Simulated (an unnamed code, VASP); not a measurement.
# Cross-check of W2Au (W-Au-W stack, (100) layers) between VASP and the unnamed code, part 2 of 2

One calculation is typed for both programs; each brings its own data sets. How far apart do they land? The cell is taken from a series of runs on this material, whose earlier steps may have relaxed, scaled, displaced or heated it; both programs get it as it stands.

VASP 6.6.1 and the unnamed code.

So far: The starting structure; VASP: zone-centre phonons, PBEsol.

### Step 3. The unnamed code: zone-centre phonons, PBEsol

Level of this step: the unnamed code beside VASP: Kohn-Sham DFT, plane waves, PBEsol (unnamed code).

The unnamed code runs on its default PAW (the set named soft_2) files.

The same cell, functional, mesh and smearing now go to the unnamed code, which takes its cutoff from its data sets.

Input file input.yaml:

```yaml
crystal:
  lattice:
    - [2.5955196215, 0.0, 0.0]
    - [0.0, 2.5955196215, 0.0]
    - [0.0, 0.0, 31.9599997232]
  atoms:
    - { symbol: W, position: [0.0, 0.0, 0.1645229313] }
    - { symbol: Au, position: [0.5, 0.5, 0.2359199019] }
    - { symbol: W, position: [0.0, 0.0, 0.3073168725] }
  periodic: [true, true, false]
kpoints:
  mp_grid: { grid: [6, 6, 1] }
hamiltonian:
  xc: pbesol
scf:
  occupations: { method: methfessel_paxton, width: 0.2 }
output:
  eigenvalues: true
phonons:
  method: dfpt
  qmesh: [2, 2, 1]
  temperatures: { t_max: 1000, t_step: 50 }
  qpath:
    path: [[0.0, 0.0, 0.0], [0.0, 0.5, 0.0], [0.5, 0.5, 0.0], [0.0, 0.0, 0.0]]
    npoints: 10
```

Command:

```
$ dft run input.yaml --threads 4 --pin off --max-ram 16384MiB --backend cpu --events-out ev --progress --plain --runs-dir out
```

Numbers of over 12 decimals in the logs are rounded to 6 here.

Output:

```text
Warning: crystal.symmetry: narrowed to the stabiliser of the run's FFT grids — unitary ops 16 → 8. A phonons.method: dfpt run fills in the rows of the dynamical matrix that it does not solve by its symmetry operations, which is exact only for operations that map its FFT grids onto themselves: filled in by any other, the frequencies could depend on the order in which like atoms are typed, or, by more than the grids' own error, on where the crystal sits among the grids' points. Excluded: 8 operations. The run can therefore solve more perturbations, solve them on more k-points, or both, and cost more. [rest of the remark cut]
Engine: dft, aarch64-unknown-linux-gnu
Pseudopotentials: kind: paw
Pseudopotential: W, paw, valence charge 14, recommended cutoff 420 eV (normal), W.paw
Pseudopotential: Au, paw, valence charge 19, recommended cutoff 420 eV (normal), Au.paw
Functional definition: PBEsol
  exchange = pbesol_x
  correlation = pbesol_c
Crystal: 3 atoms, lattice volume = 215.306 Å³
Basis set: ecut = 420 eV, 4239 PW (Γ), exchange–correlation on 36×36×432 points (8 copies of the dense FFT grid, shifted against one another)
Bands: 29, of which v1, the nominal top of the filled ones, is band 24 counted from 1 (23 counted from 0)
Symmetry: 16 space group operations
k-points: 10 of 36 (irreducible under 8 space group operations)
Non-local potential: W, projectors of the file, l = 0: 3, l = 1: 2, l = 2: 2, l = 3: 1
Non-local potential: Au, projectors of the file, l = 0: 3, l = 1: 2, l = 2: 2, l = 3: 1
PAW form: soft (Blöchl's): semilocal exchange-correlation on the pseudo side does not see the compensation charge
PAW frozen core: W, regenerated for the run's functional, and the local potential with it (the file was generated under x = pbe(κ = 0.804, μ = 0.219515), c = pbe(β = 0.066725))
PAW frozen core: Au, regenerated for the run's functional, and the local potential with it (the file was generated under x = pbe(κ = 0.804, μ = 0.219515), c = pbe(β = 0.066725))
PAW one-centre angular grid: W, 590 points (default); XC on 64 Gauss nodes
PAW one-centre angular grid: Au, 590 points (default); XC on 64 Gauss nodes
Initial density: superposition of atomic densities (neutral atoms: chi_scale 0, normalization atom), corrected by the library's trained network
Initial wavefunctions: pseudopotential atomic-orbital guess
Functional: x = pbesol(κ = 0.804, μ = 0.123457), c = pbesol(β = 0.046)
SCF iter   1: F=—  HF=-33515.946875 eV  |F-HF|=—  |Δ(HF+E_count)|=         —  Δρ=4.48e-3  dr2=1.82e-1  ethr=1.77e-3  ⟨swp⟩=12.3  Hψ=2117  notcnv=0
preconditioner: auto → LDOS  [insulator: Δε(μ)=0.134 eV  Ē_g=6.264 eV  σ=0.200 eV  W_gap=0.53  n_scr=20 (ndim 8)  ℏωp=12.1 eV  f_vac=0.717  D(μ)=2.24/eV (n_scr^D=12)  ε∞_Penn≈4.8  β→1.0]
SCF iter   2: F=—  HF=-33515.943027 eV  |F-HF|=—  |Δ(HF+E_count)|=   3.85e-3  S|Δr|=    0.00e0  Δρ=3.23e-3  dr2=1.04e-1  ethr=3.88e-4  ⟨swp⟩=3.2  Hψ=721  notcnv=0  defer=6
SCF iter   3: F=—  HF=-33515.929271 eV  |F-HF|=—  |Δ(HF+E_count)|=   1.38e-2  S|Δr|=    0.00e0  Δρ=5.84e-4  dr2=1.92e-3  ethr=2.22e-4  ⟨swp⟩=2.7  Hψ=486  notcnv=0  defer=6
SCF iter   4: F=—  HF=-33515.930008 eV  |F-HF|=—  |Δ(HF+E_count)|=   7.37e-4  S|Δr|=    0.00e0  Δρ=2.64e-4  dr2=2.14e-4  ethr=4.09e-6  ⟨swp⟩=3.9  Hψ=711  notcnv=0  defer=6
SCF iter   5: F=—  HF=-33515.929964 eV  |F-HF|=—  |Δ(HF+E_count)|=   4.35e-5  S|Δr|=    0.00e0  Δρ=1.18e-4  dr2=3.04e-5  ethr=4.56e-7  ⟨swp⟩=3.5  Hψ=675  notcnv=0  defer=6
SCF iter   6: F=—  HF=-33515.929947 eV  |F-HF|=—  |Δ(HF+E_count)|=   1.73e-5  S|Δr|=    0.00e0  Δρ=2.80e-5  dr2=2.11e-6  ethr=6.47e-8  ⟨swp⟩=3.8  Hψ=684  notcnv=0  defer=6
SCF iter   7: F=—  HF=-33515.930140 eV  |F-HF|=—  |Δ(HF+E_count)|=   1.93e-4  S|Δr|=    0.00e0  Δρ=5.39e-6  dr2=7.31e-8  ethr=4.49e-9  ⟨swp⟩=3.6  Hψ=612  notcnv=0  defer=2
SCF iter   8: F=—  HF=-33515.930140 eV  |F-HF|=—  |Δ(HF+E_count)|=   7.04e-8  S|Δr|=    0.00e0  Δρ=1.39e-6  dr2=3.25e-9  ethr=1.56e-10  ⟨swp⟩=4.3  Hψ=779  notcnv=0  defer=2
SCF iter   9: F=—  HF=-33515.930140 eV  |F-HF|=—  |Δ(HF+E_count)|=   8.51e-9  S|Δr|=    0.00e0  Δρ=3.44e-7  dr2=3.84e-10  ethr=6.91e-12  ⟨swp⟩=3.7  Hψ=695  notcnv=0  defer=2
SCF iter  10: F=—  HF=-33515.930140 eV  |F-HF|=—  |Δ(HF+E_count)|=   1.85e-9  S|Δr|=    0.00e0  Δρ=6.89e-8  dr2=1.19e-11  ethr=1.00e-12  ⟨swp⟩=4.3  Hψ=631  notcnv=0  defer=2
SCF iter  11: F=-33515.930140 eV  HF=-33515.930140 eV  |F-HF|=0.00e0  |Δ(HF+E_count)|=  2.62e-10  S|Δr|=    0.00e0  Δρ=1.74e-8  dr2=4.59e-13  ethr=1.00e-12  ⟨swp⟩=19.1  Hψ=2408  notcnv=0
SCF 1 converged in 11 iterations: F = -33515.930140 eV  dr2 = 4.59e-13
  greatest PAW one-centre occupation: 1.001 electrons in one spin orbital (limit 2), on the Au atom at site 1 (counted from 0), in its partial waves of l = 0
phonons: the bands overlap, so this run is a metal and interpolates without the dipole-dipole term. If the crystal is really an insulator or semiconductor, its LO-TO splitting is missing
NSCF: frozen V_eff on 10 k-points
WARN: eigensolver did not converge (k=1): 1 band(s) unlocked after 2 eigensolves, warm-restarted (20 sweeps on the last) at ethr=2.21e-12 eV (storage-precision floor; scheduled 1.00e-12 eV) (lowest unlocked band 28, counted from 0; max residual 4.71e-4 eV among the unlocked bands, 4.71e-4 eV over every band; other slots of this pass that fall short are told together in one closing line; warning suppressed until the next SCF loop or pass starts)
WARN: eigensolver did not converge in 5 slots of this pass, the one above among them; of largest residual over every band (k=9): 1 band(s) unlocked (lowest unlocked band 28, counted from 0; max residual 5.06e-2 eV among the unlocked bands, 5.06e-2 eV over every band); of lowest unlocked band (k=1): band 28
NSCF: frozen V_eff on 16 k-points
DFPT response loops at q = (0, 0, 0) (fractional): preconditioner auto → none (partly filled bands, converged f_vac=0.718); β = 0.50; Broyden in place of MSR1
NSCF: frozen V_eff on 32 k-points
DFPT response loops at q = (0, -0.5, 0) (fractional): mixed as the last ones told, above
NSCF: frozen V_eff on 32 k-points
DFPT response loops at q = (-0.5, -0.5, 0) (fractional): mixed as the last ones told, above
SCF converged after 11 iterations
Stability not checked: this state was not tested for a lower state beside it, because cold or Methfessel-Paxton smearing, or corrected tetrahedra, fill the levels in a way that the test cannot read (fill_not_monotonic; see scf.lower_state_search)
Free energy (F): -33515.930140 eV
Harris-Foulkes:  -33515.930140 eV  (|F-HF|=0.00e0)
Internal energy: -33515.917300 eV  (E = F + TS)
E sigma→0 (E₀):  -33515.926930 eV
Entropy (-TS):   -0.012840 eV (-4.280 meV/atom)
Fermi energy:    -5.553799 eV
--- Per-component energies (eV) ---
  E_band       = -1663.137532
  E_kinetic    = 1502.387949
  E_local      = -177968.871956  (includes V_loc(G=0)·N_el)
  E_nonlocal   = 86.475065
  E_hartree    = 88041.113213
  E_xc         = -754.309786
  E_vxc        = -748.529373  (∫ρ·V_xc dr)
  E_paw        = -26437.494817  (= ΣΔE_a)
  E_vpaw       = -616.826801  (= ΣTr[D̂ρ^β])
  E_aug_tail   = 0.001293  (compensation charges beyond the density's cutoff)
  E_ewald      = 82014.028676
  E_core_change = 0.753063  (= ΣΔE_core)
  E_smearing   = -0.012840  (= −TS)
  E_closure    = -0.000000  (closes the sum)
  Σ components = -33515.930140   (vs F -33515.930140, Δ=0.00e0)
--- Band table (eV; the first three rows and the last of 10) ---
  k-point 0: bands = [... 20 lower, -9.2875, -8.0285, -7.6961, -6.3110, -5.4759, -2.7985, -2.7985, -2.2949, ... 1 higher]
  k-point 1: bands = [... 20 lower, -8.6053, -8.1454, -6.8393, -6.3779, -6.2461, -3.2039, -2.5513, -2.2296, ... 1 higher]
  k-point 2: bands = [... 20 lower, -8.3812, -6.9574, -6.2296, -4.9193, -4.6654, -3.3660, -3.1939, -2.9362, ... 1 higher]
  k-point 9: bands = [... 20 lower, -6.4683, -5.9061, -5.9061, -4.2130, -3.3099, -0.7992, -0.7992, 2.1461, ... 1 higher]
--- Phonons (Γ-DFPT): 6 representative perturbations + reference (Σ response iterations 28) ---
  ASR residual: 5.405e-5 → 0.000e0 eV/Å²; symmetrization residual: 8.758e-5 eV/Å²
  The last average, over the group as it would stand without the narrowing to the FFT grids, took up to 1.678e-5 eV/Å² of the zone centre's force constants
  ASR residual per site (eV/Å²): 4.27e-5 5.40e-5 4.81e-5
  Γ frequencies (cm⁻¹): 0.00 0.00 0.00 52.43 52.43 79.30 79.30 97.95 136.45
--- Phonons (arbitrary-q DFPT): 3 irreducible q on the 2×2×1 mesh ---
  q = [0.0000, 0.0000, 0.0000] (star 1, of the zone-centre solve; hermiticity 1.99e-5, symmetrization 2.95e-12, taken by the last average 1.91e-6): -0.00 -0.00 -0.00 52.43 52.43 79.30 79.30 97.95 136.45
  q = [0.0000, -0.5000, 0.0000] (star 2, 9 solved perturbations on 16 of 36 k-point pairs; hermiticity 2.46e-6, symmetrization 9.54e-10, taken by the last average 3.94e-7): 15.12 21.53 43.07 77.75 132.95 141.63 166.10 175.69 243.05
  q = [-0.5000, -0.5000, 0.0000] (star 1, 6 solved perturbations in 78 linear systems a pass and spin channel, the states on 16 of 36 k-point pairs; hermiticity 1.12e-6, symmetrization 3.18e-10, taken by the last average 4.55e-7): 54.91 153.30 153.30 165.49 165.49 166.91 181.39 225.72 225.72
  sum rule: each row above includes the acoustic sum rule's correction from the zone centre's row sums; it moved no ω² by more than (0.27 cm⁻¹)²
  mesh force constants: q→R imaginary residual 3.43e-18; ASR residual 5.405e-5 → 0.000e0 eV/Å²; symmetrization residual 7.105e-15 eV/Å²
  interpolated dispersion: 31 rows × 9 modes
  density of states and harmonic sums: on the 24×24×1 q-mesh, interpolated from the force constants of a 2×2×1 supercell (no non-analytic term)
  largest difference from the sums on the solved wave vectors: F 1.89e-2 eV, S 8.68e-5 and C_V 5.88e-5 eV/K
  zero-point energy: 0.068544 eV/cell   skipped modes (ω ≤ 0): 12, of them read as no rigid motion or as one in doubt: 9 (6.250e-2 modes/cell left out, lowest -14.23 cm⁻¹)   left out of the sums: 7.52e-3 of the cell's modes: C_V's classical limit lies that fraction below 3 k_B per atom; for a crystal, a wire or a layer, F and S can be off by more, and a phonons.interpolated_qmesh denser along its periods is the remedy for the sampling
```

Elapsed: 79 s, on 4 threads of Arm Neoverse V1, shared host; peak memory 0.83 GiB.

### Step 4. Comparison

Known differences besides the potentials themselves: the unnamed code cuts the interaction across the vacuum, VASP repeats the sheet without a dipole correction; VASP's run holds the zone centre alone; the data sets hold 47 valence electrons in the unnamed code (on its default PAW (the set named soft_2) files) and 23 in VASP; the cutoff is 420 eV in the unnamed code and 600 eV in VASP; the unnamed code makes its cores anew for this functional, VASP keeps those of its PBE data sets. Total energies have different zeros and are not compared.

The two programs side by side:

```
                  quantity  unnamed  VASP  difference
optical mode 1 to 2 (cm⁻¹)    52.4   52.0     +0.76 %
optical mode 3 to 4 (cm⁻¹)    79.3   78.8     +0.63 %
     optical mode 5 (cm⁻¹)    98.0   97.4     +0.56 %
     optical mode 6 (cm⁻¹)   136.4  135.7     +0.57 %
```

Modes are paired by rising frequency, not by their patterns, so a pair may set unlike modes beside each other; they are those without the splitting of longitudinal modes. Where the cell holds vacuum, a pressure given here is an average over it and none of the material.

### Step 5. Results

- r.m.s. difference of the optical zone-centre modes, each program's sorted by frequency (zone-centre phonons, PBEsol): 0.53 cm⁻¹
- difference in optical mode 1 to 2 (zone-centre phonons, PBEsol): +0.8 %

What this shows: The r.m.s. difference of the optical zone-centre modes, each program's sorted by frequency is 0.53 cm⁻¹ (zone-centre phonons, PBEsol). The data sets hold unlike numbers of valence electrons (47 in the unnamed code and 23 in VASP), so part of the differences may come from the potentials. Among the rows given in per cent, the largest difference of the zone-centre phonons, PBEsol pair is in optical mode 1 to 2, +0.8 %. How closely two codes agree says nothing of how well the functional describes the real material.

[Lines on the potential files, build, host, timing and source positions are cut from VASP's logs without a mark.]

[Logs are printed without paths, hosts, clocks, repeated set-up lines and the standing remarks that a program may print on its own settings, such as how far it seeks lower states.]

[Hosts, paths, dates, database ids (printed as entryN), source tags and the programs' standing remarks are cut or masked in the printed files.]

[VASP runs that did not converge can be left out without a line of their own.]
